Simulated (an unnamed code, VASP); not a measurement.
**Cross-check of MoS2 between VASP and the unnamed code**

One calculation is typed for both programs; each brings its own data sets. How far apart do they land? Of the first pair: The structure shown is the start of the unnamed-code relaxation below; VASP solves that cell, so the two are compared at the walk's first step.

Calculated with the unnamed code; plane waves, with VASP 6.6.1 beside it; PBE with D3(BJ).

## 1. The starting structure

The cell holds 3 atoms: 1 Mo and 2 S. Its edges and angles: a = 3.185 Å, b = 3.185 Å, c = 33.500 Å, α = 90.0°, β = 90.0°, γ = 120.0°. Vacuum lies along c.

Structure file:

```cif
data_structure
_symmetry_space_group_name_H-M 'P 1'
_symmetry_Int_Tables_number 1
_cell_length_a 3.1850
_cell_length_b 3.1850
_cell_length_c 33.5000
_cell_angle_alpha 90.000
_cell_angle_beta 90.000
_cell_angle_gamma 120.000
_cell_volume 294.30
loop_
_atom_site_label
_atom_site_type_symbol
_atom_site_fract_x
_atom_site_fract_y
_atom_site_fract_z
_atom_site_occupancy
Mo1 Mo 0.33333 0.66667 0.50000 1
S2 S 0.66667 0.33333 0.54687 1
S3 S 0.66667 0.33333 0.45313 1
```

## 2. The unnamed code: relaxation, PBE with D3(BJ)

The unnamed code runs on its default PAW (the set named soft_2) files.

The two programs are compared at the cell with which this relaxation starts, whose forces are those of its first step.

Contents of input.yaml:

```yaml
crystal:
  lattice:
    - [3.185, 0.0, 0.0]
    - [-1.5925, 2.7582909111, 0.0]
    - [0.0, 0.0, 33.5]
  atoms:
    - { symbol: Mo, position: [0.3333333333, 0.6666666667, 0.5] }
    - { symbol: S, position: [0.6666666667, 0.3333333333, 0.5468656717] }
    - { symbol: S, position: [0.6666666667, 0.3333333333, 0.4531343283] }
  periodic: [true, true, false]
kpoints:
  mp_grid: { grid: [9, 9, 1] }
hamiltonian:
  xc: pbe
  dispersion: d3bj
scf:
  occupations: { method: fermi_dirac, width: 0.02 }
relax:
  f_tol: 0.01
  max_steps: 100
  cell: {}
output:
  write_density: true
  write_potential: true
  elf: true
  volumetric_format: npy
```

On the command line:

```
> dft run input.yaml --threads 3 --pin off --max-ram 64512MiB --backend cuda --devices 1 --max-vram 24GiB --events-out ev --progress --plain --runs-dir out
```

Numbers of over 12 decimals in the logs are rounded to 6 here.

The program printed:

```text
GPUs: using 1 of 1 available (devices: 1).
Engine: dft, x86_64-unknown-linux-gnu
Pseudopotentials: kind: paw
Pseudopotential: Mo, paw, valence charge 14, recommended cutoff 420 eV (normal), Mo.paw
Pseudopotential: S, paw, valence charge 6, recommended cutoff 420 eV (normal), S.paw
Functional definition: PBE
  parameter kappa = 0.804
  parameter beta = 0.066725
  exchange = pbe_x(kappa = kappa, mu = beta*pi^2/3)
  correlation = pbe_c(beta = beta)
device memory: the entry about to start is reckoned to put 1.4 GiB on a device that reports 41.5 GiB free (of which the cap on the GPU budget leaves the run 24.0 GiB)
GPU FFT provider: cuFFT
GPU libraries: cuBLAS 13.8.2, cuFFT 12.4.0, cuSOLVER 12.3.4
Crystal: 3 atoms, lattice volume = 294.303 Å³
Basis set: ecut = 420 eV, 5787 PW (Γ), exchange–correlation on 48×48×450 points (8 copies of the dense FFT grid, shifted against one another)
Bands: 17, of which v1, the nominal top of the filled ones, is band 13 counted from 1 (12 counted from 0)
Symmetry: 12 space group operations
Space group: P-6m2 (ITA 187), of the structure as read, at distance tolerance 6.7e-5 Å
k-points: 12 of 81 (time reversal used)
Non-local potential: Mo, projectors of the file, l = 0: 3, l = 1: 2, l = 2: 2, l = 3: 1
Non-local potential: S, projectors of the file, l = 0: 2, l = 1: 2, l = 2: 2
PAW form: soft (Blöchl's): semilocal exchange-correlation on the pseudo side does not see the compensation charge
PAW one-centre angular grid: Mo, 590 points (default); XC on 64 Gauss nodes
PAW one-centre angular grid: S, 110 points (default); XC on 64 Gauss nodes
Initial density: superposition of atomic densities (neutral atoms: chi_scale 0, normalization atom), corrected by the library's trained network
Initial wavefunctions: pseudopotential atomic-orbital guess
GPU buffer pool allocated for 129600 grid points (all kernels)
GPU transforms: local potential and band sums: pruned to the plane-wave sphere, on 24×24×225
Functional: x = pbe(κ = 0.804, μ = 0.219515), c = pbe(β = 0.066725)
SCF iter   1: F=—  HF=-6763.742656 eV  |F-HF|=—  |Δ(HF+E_count)|=         —  Δρ=2.29e-3  dr2=4.50e-3  ethr=1.77e-3  ⟨swp⟩=15.6  Hψ=2127  notcnv=0
preconditioner: auto → Resta (q_TF=auto, 1.821 Å⁻¹)  ε∞=2.3  [insulator: Δε(μ)=1.686 eV  Ē_g=7.982 eV  σ=0.020 eV  W_gap=1.00  n_scr=18 (ndim 8)  ℏωp=9.2 eV  f_vac=0.787  D(μ)=0.00/eV (n_scr^D=0)  ε∞_Penn≈2.3  vacuum switching on, ρ_ref=4.6e-3 e/Å³]
SCF iter   2: F=—  HF=-6763.749373 eV  |F-HF|=—  |Δ(HF+E_count)|=   6.72e-3  Δρ=1.29e-3  dr2=2.12e-3  ethr=1.73e-5  ⟨swp⟩=4.0  Hψ=690  notcnv=0
SCF iter   3: F=—  HF=-6763.752056 eV  |F-HF|=—  |Δ(HF+E_count)|=   2.68e-3  Δρ=7.76e-4  dr2=2.71e-3  ethr=8.14e-6  ⟨swp⟩=3.5  Hψ=505  notcnv=0
SCF iter   4: F=—  HF=-6763.752288 eV  |F-HF|=—  |Δ(HF+E_count)|=   2.32e-4  Δρ=4.48e-5  dr2=4.79e-6  ethr=8.14e-6  ⟨swp⟩=2.6  Hψ=327  notcnv=0
SCF iter   5: F=—  HF=-6763.752358 eV  |F-HF|=—  |Δ(HF+E_count)|=   7.00e-5  Δρ=2.29e-5  dr2=1.65e-6  ethr=1.84e-8  ⟨swp⟩=4.1  Hψ=542  notcnv=0
SCF iter   6: F=—  HF=-6763.752359 eV  |F-HF|=—  |Δ(HF+E_count)|=   1.13e-6  Δρ=6.16e-6  dr2=1.82e-7  ethr=6.35e-9  ⟨swp⟩=3.8  Hψ=447  notcnv=0
SCF iter   7: F=-6763.752359 eV  HF=-6763.752359 eV  |F-HF|=4.93e-9  |Δ(HF+E_count)|=   7.55e-8  Δρ=1.99e-6  dr2=1.26e-8  ethr=3.85e-10  ⟨swp⟩=14.5  Hψ=1965  notcnv=0
SCF 1 converged in 7 iterations: F = -6763.752359 eV  dr2 = 1.26e-8
  greatest PAW one-centre occupation: 0.998 electrons in one spin orbital (limit 2), on the Mo atom at site 0 (counted from 0), in its partial waves of l = 0
relax step   1: F+E_penalty+E_count = -6763.75235931 eV  Δ(F+E_penalty+E_count) = +0.000e0 eV  max|allowed force component| = 2.381e-1 eV/Å  Δτ_max = 0.0000 Å  P = -2.061 N/m  Ω = 294.303 Å³  fix = [c, alpha, beta]  reactions: c -0.000 N/m  (7 SCF iters, dr2 threshold 1.00e-7 eV, accepted)
[...]
relax step   2: F+E_penalty+E_count = -6763.76413110 eV  Δ(F+E_penalty+E_count) = -1.177e-2 eV  max|allowed force component| = 7.342e-3 eV/Å  Δτ_max = 0.0009 Å  P = +0.181 N/m  Ω = 287.931 Å³  energy of the carried Pulay correction = +1.270e-4 eV  fix = [c, alpha, beta]  reactions: c +0.000 N/m  (6 SCF iters, dr2 threshold 3.00e-7 eV, accepted)
[...]
relax step   3: F+E_penalty+E_count = -6763.76422179 eV  Δ(F+E_penalty+E_count) = -9.069e-5 eV  max|allowed force component| = 1.502e-2 eV/Å  Δτ_max = 0.0026 Å  P = -0.008 N/m  Ω = 288.722 Å³  energy of the carried Pulay correction = +1.111e-4 eV  fix = [c, alpha, beta]  reactions: c -0.000 N/m  (6 SCF iters, dr2 threshold 4.72e-8 eV, accepted)
[...]
relax step   4: F+E_penalty+E_count = -6763.76424069 eV  Δ(F+E_penalty+E_count) = -1.890e-5 eV  max|allowed force component| = 1.075e-3 eV/Å  Δτ_max = 0.0011 Å  P = -0.004 N/m  Ω = 288.599 Å³  energy of the carried Pulay correction = +1.136e-4 eV  fix = [c, alpha, beta]  reactions: c -0.000 N/m  (5 SCF iters, dr2 threshold 1.41e-8 eV, accepted)
[...]
relax step   5: F+E_penalty+E_count = -6763.76412870 eV  Δ(F+E_penalty+E_count) = +1.120e-4 eV  max|allowed force component| = 1.035e-3 eV/Å  Δτ_max = 0.0000 Å  P = -0.004 N/m  Ω = 288.599 Å³  fix = [c, alpha, beta]  reactions: c -0.000 N/m  stress off target by 3.64e-3 N/m on what of the cell is left free  SCF on the basis re-selected at this cell (its energy is not comparable with the rows above)  (6 SCF iters)
basis re-selected at this cell: Δ(F+E_penalty+E_count) = +1.120e-4 eV, ΔP = +0.000 N/m vs the last step (what re-selecting the basis moved, of the pressure what is left beyond the Pulay correction that the steps carried, after the strain that the cell walked since its last selection, with what the two solves' SCF thresholds leave and, on support functions, any second-order correction that the steps lacked; it is no m [...]
SCF converged after 6 iterations
Free energy (F): -6763.764129 eV
Harris-Foulkes:  -6763.764129 eV  (|F-HF|=2.91e-11)
Internal energy: -6763.764129 eV  (E = F + TS)
E sigma→0 (E₀):  -6763.764129 eV
Fermi energy:    -5.031723 eV
--- Per-component energies (eV) ---
  E_band       = -575.829747
  E_kinetic    = 656.243389
  E_local      = -51089.279167  (includes V_loc(G=0)·N_el)
  E_nonlocal   = 199.139234
  E_hartree    = 25108.228575
  E_xc         = -378.539304
  E_vxc        = -405.024298  (∫ρ·V_xc dr)
  E_paw        = -4401.550670  (= ΣΔE_a)
  E_vpaw       = -153.366198  (= ΣTr[D̂ρ^β])
  E_aug_tail   = 0.000039  (compensation charges beyond the density's cutoff)
  E_ewald      = 23142.951024
  E_disp       = -0.957249  (pairwise vdW)
  E_smearing   = -0.000000  (= −TS)
  E_closure    = 0.000000  (closes the sum)
  Σ components = -6763.764129   (vs F -6763.764129, Δ=0.00e0)
--- Forces (eV/Å), atoms counted from 1 ---
  atom   1  Mo     0.00000000     0.00000000     0.00000000
  atom   2  S     -0.00000000     0.00000000    -0.00103529
  atom   3  S      0.00000000     0.00000000     0.00103529
  max |Σ_I F_I| component: 1.36e-16 eV/Å
--- 2D stress c σ (N/m, compression-positive) ---
       -0.003645      -0.000000       0.000000
        0.000000      -0.003645       0.000000
        0.000000       0.000000      -0.000000
  P = ½ c Tr σ = -0.0036 N/m
--- Band table (eV; the first three rows and the last of 12) ---
[... rows of the band table ...]
--- Relaxed structure (4 steps of the walk, 4 accepted, 1 SCFs on fresh bases) ---
  F+E_penalty+E_count = -6763.76412870 eV   max|allowed force component| = 1.035e-3 eV/Å   (the final SCF, on the basis selected at the relaxed cell)
  cell:  # Å, volume = 288.5988 Å³
    - [3.153984, -1.721714244547067e-18, 0]
    - [-1.576992, 2.731431, 0]
    - [0, 0, 33.5]
  atoms:
    - { symbol: Mo, position: [0.333333, 0.666667, 0.500000] }
    - { symbol: S, position: [0.666667, 0.333333, 0.546792] }
    - { symbol: S, position: [0.666667, 0.333333, 0.453208] }
```

Wall time 8.1 s (1 × NVIDIA H100 80GB HBM3 (shared by up to 3 runs) with 3 threads of AMD EPYC 7R13 (Zen 3), shared host).

Reading the cycles: dr2 is the Hartree energy of the density residual (eV), the measure of convergence; HF is the Harris–Foulkes estimate of the energy, which meets the free energy F at convergence.

## 3. VASP: single point, PBE with D3(BJ), start cell, pair 1

The same cell, functional, mesh and smearing now go to VASP, with its own data sets.

Lines of VASP's logs that name or quote its potential files are left out.

Contents of INCAR:

```
SYSTEM = MoS2
PREC = Accurate
ENCUT = 400
EDIFF = 1E-06
NELM = 120
ISMEAR = -1
SIGMA = 0.02
LREAL = .FALSE.
ALGO = Normal
GGA = PE
IVDW = 12
NBANDS = 19
LASPH = .TRUE.
LORBIT = 11
LWAVE = .FALSE.
LCHARG = .FALSE.
ISIF = 2
LDIPOL = .TRUE.
IDIPOL = 3
DIPOL = 0.5 0.5 0.5
LVHAR = .TRUE.
GGA_COMPAT = .FALSE.
EFERMI = MIDGAP
NELMDL = -8
KPAR = 2
```

Contents of POSCAR:

```
MoS2
1.0
    3.1850000000      0.0000000000      0.0000000000
   -1.5925000000      2.7582910000      0.0000000000
    0.0000000000      0.0000000000     33.5000000000
Mo S
1 2
Direct
    0.3333333938      0.6666667875      0.5000000000
    0.6666666062      0.3333332125      0.5468656716
    0.6666666062      0.3333332125      0.4531343284
```

Contents of KPOINTS:

```
Automatic mesh
0
Gamma
9 9 1
0 0 0
```

Potentials, in the order of the species: Mo_sv and S (PBE family, release 64).

On the command line:

```
> mpirun -np 2 vasp_std
```

The program printed:

```text
[banner, memory and clock lines left out]
running    2 mpi-ranks, on    1 nodes
 distrk:  each k-point on    1 cores,    2 groups
 distr:  one band on    1 cores,    1 groups

 POSCAR found type information on POSCAR MoS
 POSCAR found :  2 types and       3 ions
 LDA part: xc-table for (Slater+PW92), standard interpolation
 POSCAR, INCAR and KPOINTS ok, starting setup
 FFT: planning ... GRIDC
 FFT: planning ... GRID_SOFT
 FFT: planning ... GRID
 WAVECAR not read
 entering main loop
       N       E                     dE             d eps       ncg     rms          rms(c)
DAV:   1     0.138828539707E+03    0.13883E+03   -0.11641E+04   648   0.823E+02
DAV:   2    -0.111274961068E+02   -0.14996E+03   -0.14474E+03   678   0.195E+02
DAV:   3    -0.232431826283E+02   -0.12116E+02   -0.12076E+02   628   0.534E+01
DAV:   4    -0.233789353132E+02   -0.13575E+00   -0.13530E+00   601   0.645E+00
DAV:   5    -0.233822789049E+02   -0.33436E-02   -0.33426E-02   597   0.950E-01
DAV:   6    -0.233824045405E+02   -0.12564E-03   -0.12563E-03   624   0.166E-01
DAV:   7    -0.233824107271E+02   -0.61866E-05   -0.61865E-05   606   0.331E-02
DAV:   8    -0.233824110845E+02   -0.35741E-06   -0.35743E-06   608   0.732E-03    0.231E+01
DAV:   9    -0.222872902913E+02    0.10951E+01   -0.12482E+01   492   0.211E+01    0.899E+00
DAV:  10    -0.220895845278E+02    0.19771E+00   -0.64292E+00   511   0.143E+01    0.588E+00
DAV:  11    -0.218519827574E+02    0.23760E+00   -0.12964E+00   511   0.682E+00    0.162E+00
DAV:  12    -0.218532373203E+02   -0.12546E-02   -0.43307E-02   543   0.127E+00    0.884E-01
DAV:  13    -0.218481778034E+02    0.50595E-02   -0.25492E-02   529   0.997E-01    0.168E-01
DAV:  14    -0.218477872511E+02    0.39055E-03   -0.82440E-04   566   0.197E-01    0.691E-02
[...]
DAV:  19    -0.218479175567E+02   -0.11714E-03   -0.80934E-06   546   0.103E-02    0.378E-03
DAV:  20    -0.218479724692E+02   -0.54912E-04   -0.10651E-06   475   0.403E-03    0.394E-03
DAV:  21    -0.218480222025E+02   -0.49733E-04   -0.25516E-06   457   0.642E-03    0.211E-03
DAV:  22    -0.218480298339E+02   -0.76314E-05   -0.12993E-07   409   0.181E-03    0.139E-03
DAV:  23    -0.218480430688E+02   -0.13235E-04   -0.45437E-07   377   0.210E-03    0.423E-04
DAV:  24    -0.218480456777E+02   -0.26089E-05   -0.68115E-08   396   0.722E-04    0.331E-04
DAV:  25    -0.218480466865E+02   -0.10088E-05   -0.17106E-08   299   0.451E-04    0.104E-04
DAV:  26    -0.218480469776E+02   -0.29103E-06   -0.51436E-09   306   0.238E-04
   1 F= -.22785584E+02 E0= -.22785584E+02  d E =-.189231E-19
```

Hardware: 2 MPI ranks of Intel Xeon Platinum 8375C at 2.90GHz (Ice Lake), shared host.

(Part 1 of 2 ends here.)

[Lines on the potential files, build, host, timing and source positions are cut from VASP's logs without a mark.]

[Logs are printed without paths, hosts, clocks, repeated set-up lines and the standing remarks that a program may print on its own settings, such as how far it seeks lower states.]

[Hosts, paths, dates, database ids (printed as entryN), source tags and the programs' standing remarks are cut or masked in the printed files.]

[VASP runs that did not converge can be left out without a line of their own.]
